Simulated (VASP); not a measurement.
All values below come from TPSS meta-GGA, VASP's PBE PAW potentials (set 64) (plane waves; VASP).

The input files of a VASP run:

INCAR:
```
ALGO = Normal
EDIFF = 1E-6
EDIFFG = -0.01
ENCUT = 520
IBRION = 2
ISIF = 3
ISMEAR = 1
LASPH = .TRUE.
LCHARG = .FALSE.
LMAXMIX = 6
LMIXTAU = .TRUE.
LREAL = .FALSE.
LWAVE = .FALSE.
METAGGA = TPSS
NELM = 100
NSW = 60
PREC = Accurate
SIGMA = 0.1
SYSTEM = Ta
```

**POSCAR**
```
Ta
1
   -1.6500000000     1.6500000000     1.6500000000
    1.6500000000    -1.6500000000     1.6500000000
    1.6500000000     1.6500000000    -1.6500000000
Ta
1
Direct
  0.0000000000   0.0000000000   0.0000000000
```

File KPOINTS:
```
Regular mesh
0
G
14 14 14
```

POTCAR, in this order: Ta_pv (PBE.64 set). Program: vasp_std.

What VASP printed:

File OUTCAR:
```
 ion  position               nearest neighbor table
   1  0.000  0.000  0.000-
  LATTYP: Found a body centered cubic cell.
 ALAT       =     3.3000000000
 Subroutine PRICEL returns:
 Original cell was already a primitive cell.
 Subroutine GETGRP returns: Found 48 space group operations
The static configuration has the point symmetry O_h .
The dynamic configuration has the point symmetry O_h .
 Subroutine INISYM returns: Found 48 space group operations
 Subroutine IBZKPT returns following result:
 Found    104 irreducible k-points:

 Following reciprocal coordinates:
            Coordinates               Weight
  0.000000  0.000000  0.000000      1.000000
  0.071429  0.000000  0.000000     12.000000
  0.142857  0.000000  0.000000     12.000000
  0.214286  0.000000  0.000000     12.000000
  0.285714  0.000000  0.000000     12.000000
  0.357143  0.000000  0.000000     12.000000
  0.428571  0.000000  0.000000     12.000000
  0.500000  0.000000  0.000000      6.000000
  0.071429  0.071429  0.000000     24.000000
  0.142857  0.071429  0.000000     48.000000
  0.214286  0.071429  0.000000     48.000000
  0.285714  0.071429 -0.000000     48.000000
  0.357143  0.071429  0.000000     48.000000
  0.428571  0.071429  0.000000     48.000000
  0.142857  0.142857  0.000000     24.000000
  0.214286  0.142857 -0.000000     48.000000
  0.285714  0.142857  0.000000     48.000000
  0.357143  0.142857 -0.000000     48.000000
  0.428571  0.142857 -0.000000     24.000000
  0.214286  0.214286  0.000000     24.000000
  0.285714  0.214286 -0.000000     48.000000
  0.357143  0.214286  0.000000     48.000000
  0.285714  0.285714  0.000000     24.000000
  0.357143  0.285714 -0.000000     24.000000
  0.071429  0.071429  0.071429      8.000000
  0.142857  0.071429  0.071429     24.000000
  0.214286  0.071429  0.071429     24.000000
  0.285714  0.071429  0.071429     24.000000
  0.357143  0.071429  0.071429     24.000000
  0.428571  0.071429  0.071429     12.000000
 -0.071429  0.071429  0.071429      6.000000
  0.142857  0.142857  0.071429     24.000000
  0.214286  0.142857  0.071429     48.000000
  0.285714  0.142857  0.071429     48.000000
  0.357143  0.142857  0.071429     48.000000
 -0.142857  0.142857  0.071429     24.000000
  0.214286  0.214286  0.071429     24.000000
  0.285714  0.214286  0.071429     48.000000
  0.357143  0.214286  0.071429     24.000000
 -0.214286  0.214286  0.071429     24.000000
   k-points           NKPTS =    104   k-points in BZ     NKDIM =    104   number of bands    NBANDS=      9
   number of dos      NEDOS =    301   number of ions     NIONS =      1
   total plane-waves  NPLWV =  13824
   dimension x,y,z NGX =    24 NGY =   24 NGZ =   24
   dimension x,y,z NGXF=    48 NGYF=   48 NGZF=   48
   ions per type =               1
   PREC   = accura    normal or accurate (medium, high low for compatibility)
   ISTART =      0    job   : 0-new  1-cont  2-samecut
   ICHARG =      2    charge: 1-file 2-atom 10-const
   ISPIN  =      1    spin polarized calculation?
   LNONCOLLINEAR =      F non collinear calculations
   LSORBIT =      F    spin-orbit coupling
   INIWAV =      1    electr: 0-lowe 1-rand  2-diag
   ENCUT  =  520.0 eV  38.22 Ry    6.18 a.u.   5.31  5.31  5.31*2*pi/ulx,y,z
   NELM   =    100;   NELMIN=  2; NELMDL= -5     # of ELM steps
   EDIFF  = 0.1E-05   stopping-criterion for ELM
   LREAL  =      F    real-space projection
   NLSPLINE    = F    spline interpolate recip. space projectors
   LMAXMIX     =    6 max onsite mixed and CHGCAR
   VOSKOWN=      0    Vosko Wilk Nusair interpolation
...
```

File OSZICAR:
```
       N       E                     dE             d eps       ncg     rms          rms(c)
DAV:   1     0.688142776449E+02    0.68814E+02   -0.77809E+03  1904   0.145E+03
DAV:   2    -0.537622971604E+01   -0.74191E+02   -0.73070E+02  2198   0.332E+02
DAV:   3    -0.705139092654E+01   -0.16752E+01   -0.15670E+01  2788   0.522E+01
DAV:   4    -0.708428991453E+01   -0.32899E-01   -0.31832E-01  2342   0.446E+00
DAV:   5    -0.708491529192E+01   -0.62538E-03   -0.62507E-03  2509   0.539E-01    0.116E+01
DAV:   6    -0.135939675758E+02   -0.65091E+01   -0.12905E+01  1872   0.483E+01    0.956E+00
DAV:   7    -0.129989585143E+02    0.59501E+00   -0.33091E+00  1884   0.266E+01    0.254E+00
DAV:   8    -0.134675834761E+02   -0.46862E+00   -0.19484E+00  1878   0.199E+01    0.372E+00
DAV:   9    -0.134700142440E+02   -0.24308E-02   -0.14253E-02  2170   0.130E+00    0.390E+00
DAV:  10    -0.134635873844E+02    0.64269E-02   -0.20889E-04  2047   0.221E-01    0.389E+00
DAV:  11    -0.134638229581E+02   -0.23557E-03   -0.12936E-02  1889   0.191E+00    0.286E+00
DAV:  12    -0.134512429179E+02    0.12580E-01   -0.25208E-02  1919   0.177E+00    0.155E+00
DAV:  13    -0.134442053074E+02    0.70376E-02   -0.52894E-03  1982   0.881E-01    0.106E+00
DAV:  14    -0.134380863631E+02    0.61189E-02   -0.17264E-02  1942   0.137E+00    0.132E-01
DAV:  15    -0.134380807793E+02    0.55838E-05   -0.23559E-04  2094   0.197E-01    0.111E-01
DAV:  16    -0.134380827426E+02   -0.19633E-05   -0.16341E-06  1797   0.186E-02    0.105E-01
DAV:  17    -0.134380892715E+02   -0.65289E-05   -0.51025E-05  1914   0.998E-02    0.325E-02
DAV:  18    -0.134380880656E+02    0.12059E-05   -0.73318E-07  1228   0.106E-02    0.220E-02
DAV:  19    -0.134380875478E+02    0.51781E-06   -0.10348E-07   960   0.396E-03
   1 F= -.13438088E+02 E0= -.13438143E+02  d E =-.134381E+02
```

**OUTCAR**
```
------------------------ aborting loop because EDIFF is reached ----------------------------------------
  FORCE on cell =-STRESS in cart. coord.  units (eV):
  Direction    XX          YY          ZZ          XY          YZ          ZX
  --------------------------------------------------------------------------------------
  Total       -0.0052272     -0.0052272     -0.0052272      0.0000000      0.0000000     -0.0000000
  in kB       -0.4660853     -0.4660853     -0.4660853      0.0000000      0.0000000     -0.0000000
  external PRESSURE =      -0.4660853 kB  Pullay stress =       0.0000000 kB
  volume of cell :       17.97
      direct lattice vectors                 reciprocal lattice vectors
    -1.650000000  1.650000000  1.650000000     0.000000000  0.303030303  0.303030303
     1.650000000 -1.650000000  1.650000000     0.303030303  0.000000000  0.303030303
     1.650000000  1.650000000 -1.650000000     0.303030303  0.303030303  0.000000000
 POSITION                                       TOTAL-FORCE (eV/Angst)
 -----------------------------------------------------------------------------------
      0.00000      0.00000      0.00000         0.000000      0.000000     -0.000000
 -----------------------------------------------------------------------------------
    total drift:                                0.000000      0.000000      0.000000
  FREE ENERGIE OF THE ION-ELECTRON SYSTEM (eV)
  ---------------------------------------------------
  free  energy   TOTEN  =       -13.4380875478 eV

  energy  without entropy=      -13.4382528127  energy(sigma->0) =      -13.43814264

 reached required accuracy - stopping structural energy minimisation
```
(Selected blocks of OUTCAR.)

The crystal is elemental Ta in the bcc structure. The cell relaxation met its stopping criterion at the first step, so the starting cell was kept.
